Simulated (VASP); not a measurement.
# W2IF (P4/mmm) in VASP: single point with PBE

Aim: the single point of W2IF with PBE.

All numbers are computed with VASP 6.6.1; they aren't measurements. Logs are shortened: lines on timing, memory, paths and dates and some standing lists are left out, and cuts for length are marked.

### Step 1. The structure

The structure is tetragonal, space group P4/mmm (No. 123). Conventional cell: a = 3.820 Å, b = 3.820 Å, c = 4.780 Å, α = 90.00°, β = 90.00°, γ = 90.00°. W (site symmetry mmm) has 4 W at 2.70 Å and 4 I at 3.06 Å and 4 F at 3.06 Å as nearest neighbours. Around I (site symmetry 4/mmm) lie 4 F at 2.70 Å and 8 W at 3.06 Å. F (site symmetry 4/mmm) is surrounded by 4 I at 2.70 Å and 8 W at 3.06 Å.

The cell was built by a generator and needn't be a form met in nature.

### Step 2. Single point, PBE

Input file INCAR:

```
PREC = Accurate ; ENCUT = 520
EDIFF = 1E-6 ; ISMEAR = 0
SIGMA = 0.1 ; LREAL = F
LASPH = T ; NELM = 100
ALGO = Fast ; ISIF = 2
LWAVE = F ; LCHARG = F
GGA = PE ; NBANDS = 29
```

Input file KPOINTS:

```
Automatic mesh
0
Gamma
  12 12 10
```

Input file POSCAR:

```
W2IF
1.0
    3.8204368610      0.0000000000      0.0000000000
    0.0000000000      3.8204368610      0.0000000000
    0.0000000000      0.0000000000      4.7803544560
W I F
2 1 1
Direct
    0.0000000000      0.5000000000      0.0000000000
    0.5000000000      0.0000000000      0.0000000000
    0.5000000000      0.5000000000      0.5000000000
    0.0000000000      0.0000000000      0.5000000000
```

Potentials or basis: VASP PAW PBE potentials, release 64 (W_sv, I, F).

Run with:

```bash
> cat potpaw_PBE.64/W_sv/POTCAR potpaw_PBE.64/I/POTCAR potpaw_PBE.64/F/POTCAR > POTCAR
> mpirun -np 1 vasp_std > vasp.out
```

OUTCAR:

```text
PREC = Accurate
   ENCUT = 520
   EDIFF = 1E-6
   ISMEAR = 0
   LREAL = F
   LASPH = T
   NELM = 100
   ISIF = 2
   GGA = PE

 ion  position               nearest neighbor table
   1  0.000  0.500  0.000-   2 2.70   2 2.70   2 2.70   2 2.70   3 3.06   3 3.06   3 3.06   3 3.06

   2  0.500  0.000  0.000-   1 2.70   1 2.70   1 2.70   1 2.70   3 3.06   3 3.06   3 3.06   3 3.06

   3  0.500  0.500  0.500-   4 2.70   4 2.70   4 2.70   4 2.70   2 3.06   2 3.06   2 3.06   2 3.06
                             1 3.06   1 3.06   1 3.06   1 3.06
   4  0.000  0.000  0.500-   3 2.70   3 2.70   3 2.70   3 2.70

  LATTYP: Found a simple tetragonal cell.
 ALAT       =     3.8204368610
 C/A-ratio  =     1.2512585942

  Lattice vectors:

 A1 = (   3.8204368610,   0.0000000000,   0.0000000000)
 A2 = (   0.0000000000,   3.8204368610,   0.0000000000)
 A3 = (   0.0000000000,   0.0000000000,   4.7803544560)

Analysis of symmetry for initial positions (statically):
=====================================================================
 Subroutine PRICEL returns:
 Original cell was already a primitive cell.

 Routine SETGRP: Setting up the symmetry group for a
 simple tetragonal supercell.

 Subroutine GETGRP returns: Found 16 space group operations
 (whereof 16 operations were pure point group operations)
 out of a pool of 16 trial point group operations.

The static configuration has the point symmetry D_4h.

Analysis of symmetry for dynamics (positions and initial velocities):
=====================================================================
 Subroutine PRICEL returns:
 Original cell was already a primitive cell.

 Routine SETGRP: Setting up the symmetry group for a
 simple tetragonal supercell.

 Subroutine GETGRP returns: Found 16 space group operations
 (whereof 16 operations were pure point group operations)
 out of a pool of 16 trial point group operations.

The dynamic configuration has the point symmetry D_4h.

 Subroutine INISYM returns: Found 16 space group operations
 (whereof 16 operations are pure point group operations),
 and found     1 'primitive' translations

----------------------------------------------------------------------------------------

                                     Primitive cell

  volume of cell :      69.7728

  direct lattice vectors                    reciprocal lattice vectors
     3.820436861  0.000000000  0.000000000     0.261750171  0.000000000  0.000000000
     0.000000000  3.820436861  0.000000000     0.000000000  0.261750171  0.000000000
     0.000000000  0.000000000  4.780354456     0.000000000  0.000000000  0.209189509

  length of vectors
     3.820436861  3.820436861  4.780354456     0.261750171  0.261750171  0.209189509

  position of ions in fractional coordinates (direct lattice)
     0.000000000  0.500000000  0.000000000
     0.500000000  0.000000000  0.000000000
     0.500000000  0.500000000  0.500000000
     0.000000000  0.000000000  0.500000000

  ion indices of the primitive-cell ions
   primitive index   ion index
                 1           1
                 2           2
                 3           3
                 4           4

----------------------------------------------------------------------------------------

 KPOINTS: Automatic mesh

Automatic generation of k-mesh.
 Grid dimensions read from file:
 generate k-points for:   12   12   10

 Generating k-lattice:

  Cartesian coordinates                     Fractional coordinates (reciprocal lattice)
     0.021812514  0.000000000  0.000000000     0.083333333  0.000000000  0.000000000
     0.000000000  0.021812514  0.000000000     0.000000000  0.083333333  0.000000000
     0.000000000  0.000000000  0.020918951     0.000000000  0.000000000  0.100000000

  Length of vectors
     0.021812514  0.021812514  0.020918951

  Shift w.r.t. Gamma in fractional coordinates (k-lattice)
     0.000000000  0.000000000  0.000000000

 Subroutine IBZKPT returns following result:
 ===========================================

 Found    168 irreducible k-points:

 Following reciprocal coordinates:
            Coordinates               Weight
  0.000000  0.000000  0.000000      1.000000
  0.083333  0.000000  0.000000      4.000000
  0.166667  0.000000  0.000000      4.000000
  0.250000  0.000000  0.000000      4.000000
  0.333333  0.000000  0.000000      4.000000
  0.416667  0.000000  0.000000      4.000000
[... 16 lines left out ...]
  0.333333  0.333333  0.000000      4.000000
  0.416667  0.333333  0.000000      8.000000
 [... further k-points ...]
   k-points           NKPTS =    168   k-points in BZ     NKDIM =    168   number of bands    NBANDS=     29
   number of dos      NEDOS =    301   number of ions     NIONS =      4
   total plane-waves  NPLWV =  28224
   dimension x,y,z NGX =    28 NGY =   28 NGZ =   36
   dimension x,y,z NGXF=    56 NGYF=   56 NGZF=   72
   ions per type =               2   1   1
   NGX,Y,Z   is equivalent  to a cutoff of  12.18, 12.18, 12.52 a.u.
   NGXF,Y,Z  is equivalent  to a cutoff of  24.37, 24.37, 25.04 a.u.
 SYSTEM =  unknown system
   PREC   = accura    normal or accurate (medium, high low for compatibility)
   ISTART =      0    job   : 0-new  1-cont  2-samecut
   ICHARG =      2    charge: 1-file 2-atom 10-const
   ISPIN  =      1    spin polarized calculation?
   LNONCOLLINEAR =      F non collinear calculations
   LSORBIT =      F    spin-orbit coupling
   LASPH  =      T    aspherical Exc in radial PAW
   ENCUT  =  520.0 eV  38.22 Ry    6.18 a.u.   7.10  7.10  8.89*2*pi/ulx,y,z
   NELM   =    100;   NELMIN=  2; NELMDL= -5     # of ELM steps
   EDIFF  = 0.1E-05   stopping-criterion for ELM
   LREAL  =      F    real-space projection
   EDIFFG = 0.1E-04   stopping-criterion for IOM
   NSW    =      0    number of steps for IOM
   IBRION =     -1    ionic relax: 0-MD 1-quasi-New 2-CG
   NFREE  =      0    steps in history (QN), initial steepest desc. (CG)
   ISIF   =      2    stress and relaxation
   ISYM   =      2    0-nonsym 1-usesym 2-fastsym
   POTIM  = 0.5000    time-step for ionic-motion
   TEBEG  =    0.0;   TEEND  =   0.0 temperature during run
   PSTRESS=    0.0 pullay stress
   NELECT =      42.0000    total number of electrons
   NUPDOWN=      -1.0000    fix difference up-down
   EMIN   =  10.00;   EMAX   =-10.00  energy-range for DOS
   EFERMI =   0.00;   METHOD = LEGACY
   ISMEAR =     0;   SIGMA  =   0.10  broadening in eV -4-tet -1-fermi 0-gaus
   EFERMI_NEDOS =   21; number of points for ismear=-14 and -15
   IALGO  =     68    algorithm
   IMIX   =      4    mixing-type and parameters
     AMIX     =   0.40;   BMIX     =  1.00
     AMIX_MAG =   1.60;   BMIX_MAG =  1.00
  volume/ion in A,a.u.               =      17.44       117.71
  Fermi-wavevector in a.u.,A,eV,Ry     =   1.382280  2.612130 25.996607  1.910697
  Thomas-Fermi vector in A             =   2.506986
   LORBIT       =      0    0 simple, 1 ext, 2 COOP (PROOUT), +10 PAW based schemes
   GGA     = PE    functional components
   LHFCALC =     F    Hartree Fock is set to
   AEXX    =    0.0000 exact exchange contribution
   IVDW    =     0    specifies the selected vdW correction
   LEPSILON=     F    determine dielectric tensor
   LRPA    =     F    only Hartree local field effects (RPA)
 non-spin polarized calculation
 RMM-DIIS sequential band-by-band and
 Gauss-broadening in eV      SIGMA  =   0.10
  energy-cutoff  :      520.00
  volume of cell :       69.77
 maximum number of plane-waves:      1912
   NGX = 15   NGY = 15   NGZ = 17

 number of electron      41.9999994 magnetization

 Free energy of the ion-electron system (eV)
  ---------------------------------------------------
  ext. energy  EPLUGINS =         0.00000000
  ---------------------------------------------------
  free energy    TOTEN  =       -25.09843946 eV

  energy without entropy =      -25.07742333  energy(sigma->0) =      -25.08793139

 E-fermi :   8.7699     XC(G=0): -11.8369

 val. band max:        8.7690898824   @ k =   0.3333   0.1667   0.2000
 cond. band min:       8.7718695642   @ k =   0.4167   0.0833   0.4000
 fundamental gap:      0.0027796819
 Fermi energy:         8.7698598294

 k-point     1 :       0.0000    0.0000    0.0000
  band No.  band energies     occupation
      1     -65.4009      2.00000
      2     -65.2634      2.00000
      3     -29.8900      2.00000
      4     -29.8900      2.00000
      5     -29.7902      2.00000
      6     -29.5716      2.00000
[... 21 lines left out ...]
     28      16.8994      0.00000
     29      17.2457      0.00000

 k-point     2 :       0.0833    0.0000    0.0000
  band No.  band energies     occupation
      1     -65.3985      2.00000
      2     -65.2657      2.00000
      3     -29.8777      2.00000
      4     -29.8762      2.00000
      5     -29.7864      2.00000
      6     -29.5752      2.00000
[... 21 lines left out ...]
     28      16.1200      0.00000
     29      17.2719      0.00000

 k-point     3 :       0.1667    0.0000    0.0000
  band No.  band energies     occupation
      1     -65.3917      2.00000
      2     -65.2726      2.00000
      3     -29.8413      2.00000
      4     -29.8354      2.00000
      5     -29.7751      2.00000
      6     -29.5858      2.00000
[... 21 lines left out ...]
     28      14.8819      0.00000
     29      17.1259      0.00000

 k-point     4 :       0.2500    0.0000    0.0000
  band No.  band energies     occupation
      1     -65.3807      2.00000
      2     -65.2835      2.00000
      3     -29.7820      2.00000
      4     -29.7701      2.00000
      5     -29.7574      2.00000
      6     -29.6028      2.00000
[... 597 lines left out ...]
     28      12.3761      0.00000
     29      14.1075      0.00000

 k-point    23 :       0.3333    0.3333    0.0000
  band No.  band energies     occupation
      1     -65.3489      2.00000
      2     -65.3145      2.00000
      3     -29.9910      2.00000
      4     -29.7768      2.00000
      5     -29.7050      2.00000
      6     -29.6503      2.00000
[... 21 lines left out ...]
     28      13.3149      0.00000
     29      14.9060      0.00000

 k-point    24 :       0.4167    0.3333    0.0000
  band No.  band energies     occupation
      1     -65.3405      2.00000
      2     -65.3227      2.00000
      3     -29.9926      2.00000
      4     -29.8696      2.00000
      5     -29.6913      2.00000
      6     -29.6630      2.00000
[... 21 lines left out ...]
     28      12.5748      0.00000
     29      14.0077      0.00000

 [... further k-points ...]

------------------------ aborting loop because EDIFF is reached ----------------------------------------

  FORCE on cell =-STRESS in cart. coord.  units (eV):
  Direction    XX          YY          ZZ          XY          YZ          ZX
  --------------------------------------------------------------------------------------
  -------------------------------------------------------------------------------------
  Total        0.0373449      0.0373449     -0.0464773      0.0000000     -0.0000000      0.0000000
  in kB        0.8575433      0.8575433     -1.0672482      0.0000000     -0.0000000      0.0000000
  external PRESSURE =       0.2159461 kB  Pullay stress =       0.0000000 kB

 VOLUME and BASIS-vectors are now :
 -----------------------------------------------------------------------------
  energy-cutoff  :      520.00
  volume of cell :       69.77
      direct lattice vectors                 reciprocal lattice vectors
     3.820436861  0.000000000  0.000000000     0.261750171  0.000000000  0.000000000
     0.000000000  3.820436861  0.000000000     0.000000000  0.261750171  0.000000000
     0.000000000  0.000000000  4.780354456     0.000000000  0.000000000  0.209189509

 POSITION                                       TOTAL-FORCE (eV/Angst)
 -----------------------------------------------------------------------------------
      0.00000      1.91022      0.00000         0.000000      0.000000      0.000000
      1.91022      0.00000      0.00000         0.000000      0.000000      0.000000
      1.91022      1.91022      2.39018         0.000000      0.000000      0.000000
      0.00000      0.00000      2.39018         0.000000      0.000000      0.000000
 -----------------------------------------------------------------------------------
    total drift:                                0.000000      0.000000     -0.000000

  FREE ENERGIE OF THE ION-ELECTRON SYSTEM (eV)
  ---------------------------------------------------
  free  energy   TOTEN  =       -25.0984394552 eV

  energy  without entropy=      -25.0774233288  energy(sigma->0) =      -25.08793139
```

Wall time 3.3 min (1 thread of Intel Xeon Platinum 8488C (Sapphire Rapids), shared host); peak memory 0.4 GiB.

Results:

| Item | Value |
| --- | --- |
| Free energy | -25.0984 eV |
| Pressure | 0.0 GPa |
| Band gap on the k mesh | none (metal or under the smearing width) |

Stress tensor (GPa, compression positive):
```
 0.09  0.00  0.00
 0.00  0.09  0.00
 0.00  0.00 -0.11
```

Spin-orbit coupling is left out, which matters for the levels of I, W.
